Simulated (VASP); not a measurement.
All values below come from PBE GGA, VASP's PBE PAW potentials (set 64) (plane waves; VASP).

Input for VASP

KPOINTS:
```
Regular mesh
0
Gamma
6 6 3
```

INCAR:
```
# general
SYSTEM  = CdI2
PREC    = Accurate
ENCUT   = 400   # plane-wave cut-off (eV)
LREAL   = .FALSE.   # projection in real space or not
LASPH   = .TRUE.

# electronic loop
EDIFF   = 1E-6
NELM    = 100
ALGO    = Normal   # blocked Davidson
LMAXMIX = 4

# smearing
ISMEAR  = 0
SIGMA   = 0.05

# functional
GGA     = PE   # PBE

# ions
ISIF    = 2   # forces and stress, cell fixed

# output
LWAVE   = .FALSE.
LCHARG  = .FALSE.
```

POSCAR:
```
CdI2
4.240
  0.5000000000  -0.8660254717   0.0000000000
  0.5000000000   0.8660254717   0.0000000000
  0.0000000000   0.0000000000   1.6179245283
Cd I
1 2
Cartesian
  0.0000000000   0.0000000000   0.0000000000
  0.5000000000   0.2886757346   0.4028632075
  0.5000000000  -0.2886757346   1.2150613208
```

POTCAR, in this order: Cd I (PBE.64 set). Program: vasp_std.

Output of the run:

### OSZICAR
```
       N       E                     dE             d eps       ncg     rms          rms(c)
DAV:   1     0.148634574380E+03    0.14863E+03   -0.10190E+04   578   0.106E+03
DAV:   2     0.180855474460E+01   -0.14683E+03   -0.14465E+03   764   0.260E+02
DAV:   3    -0.569473409886E+01   -0.75033E+01   -0.74955E+01   630   0.616E+01
DAV:   4    -0.580952257233E+01   -0.11479E+00   -0.11478E+00   916   0.729E+00
DAV:   5    -0.580992466820E+01   -0.40210E-03   -0.40209E-03   733   0.414E-01    0.683E+00
DAV:   6    -0.550358575284E+01    0.30634E+00   -0.68840E-01   587   0.886E+00    0.562E+00
DAV:   7    -0.547957738574E+01    0.24008E-01   -0.24918E-01   667   0.330E+00    0.211E+00
DAV:   8    -0.547877279643E+01    0.80459E-03   -0.33366E-02   621   0.220E+00    0.455E-01
DAV:   9    -0.547864248140E+01    0.13032E-03   -0.31348E-03   696   0.652E-01    0.151E-01
DAV:  10    -0.547867252521E+01   -0.30044E-04   -0.34532E-04   653   0.197E-01    0.366E-02
DAV:  11    -0.547868103688E+01   -0.85117E-05   -0.24489E-05   727   0.448E-02    0.165E-02
DAV:  12    -0.547868242510E+01   -0.13882E-05   -0.23650E-06   590   0.141E-02    0.788E-03
DAV:  13    -0.547868263358E+01   -0.20848E-06   -0.10610E-06   489   0.805E-03
   1 F= -.54786826E+01 E0= -.54786826E+01  d E =-.577405E-14
```

### OUTCAR
```
------------------------ aborting loop because EDIFF is reached ----------------------------------------
  FORCE on cell =-STRESS in cart. coord.  units (eV):
  Direction    XX          YY          ZZ          XY          YZ          ZX
  --------------------------------------------------------------------------------------
  Total        1.2546708      1.2546710      1.2502172      0.0000000      0.0000000      0.0000000
  in kB       18.8214849     18.8214878     18.7546755      0.0000000      0.0000000      0.0000000
  external PRESSURE =      18.7992161 kB  Pullay stress =       0.0000000 kB
  volume of cell :      106.80
      direct lattice vectors                 reciprocal lattice vectors
     2.120000000 -3.671948000  0.000000000     0.235849057 -0.136167506  0.000000000
     2.120000000  3.671948000  0.000000000     0.235849057  0.136167506  0.000000000
     0.000000000  0.000000000  6.860000000     0.000000000  0.000000000  0.145772595
  FREE ENERGIE OF THE ION-ELECTRON SYSTEM (eV)
  ---------------------------------------------------
  free  energy   TOTEN  =        -5.4786826336 eV

  energy  without entropy=       -5.4786826336  energy(sigma->0) =       -5.47868263
```
(Selected blocks of OUTCAR.)

**OUTCAR**
```
 val. band max:        2.0115514307   @ k =   0.1667   0.0000   0.0000

 cond. band min:       4.4315698985   @ k =   0.5000   0.0000   0.3333


 Fermi energy:         2.2687707229

 k-point     1 :       0.0000    0.0000    0.0000
  band No.  band energies     occupation
      1     -10.0972      2.00000
      2      -9.3813      2.00000
      3      -5.5584      2.00000
      4      -5.5584      2.00000
      5      -5.4399      2.00000
      6      -5.3554      2.00000
      7      -5.3554      2.00000
      8      -1.7154      2.00000
      9       1.7326      2.00000
     10       1.7326      2.00000
     11       1.8844      2.00000
     12       1.8844      2.00000
     13       1.9059      2.00000
     14       4.5319      0.00000
     15       6.4978      0.00000
     16       8.3706      0.00000
     17       8.3706      0.00000

 k-point     2 :       0.1667    0.0000    0.0000
  band No.  band energies     occupation
      1      -9.9626      2.00000
      2      -9.3636      2.00000
      3      -5.5391      2.00000
      4      -5.4943      2.00000
      5      -5.4107      2.00000
      6      -5.3604      2.00000
      7      -5.3504      2.00000
      8      -1.5914      2.00000
      9       0.5640      2.00000
     10       1.1813      2.00000
     11       1.2746      2.00000
     12       1.9322      2.00000
     13       2.0116      2.00000
     14       5.3383      0.00000
     15       7.1560      0.00000
     16       7.8814      0.00000
     17       8.6760      0.00000

 k-point     3 :       0.3333    0.0000    0.0000
  band No.  band energies     occupation
      1      -9.6517      2.00000
      2      -9.3416      2.00000
      3      -5.5197      2.00000
      4      -5.4399      2.00000
      5      -5.3589      2.00000
      6      -5.3186      2.00000
      7      -5.2781      2.00000
      8      -1.5515      2.00000
      9      -0.4840      2.00000
     10       0.1491      2.00000
     11       0.7312      2.00000
...
```

Unless said otherwise, spin-orbit coupling is left out, though it shifts the bands of the heavy elements here.

The compound is CdI2 in the 1T layered structure. The cell was not relaxed at this level.
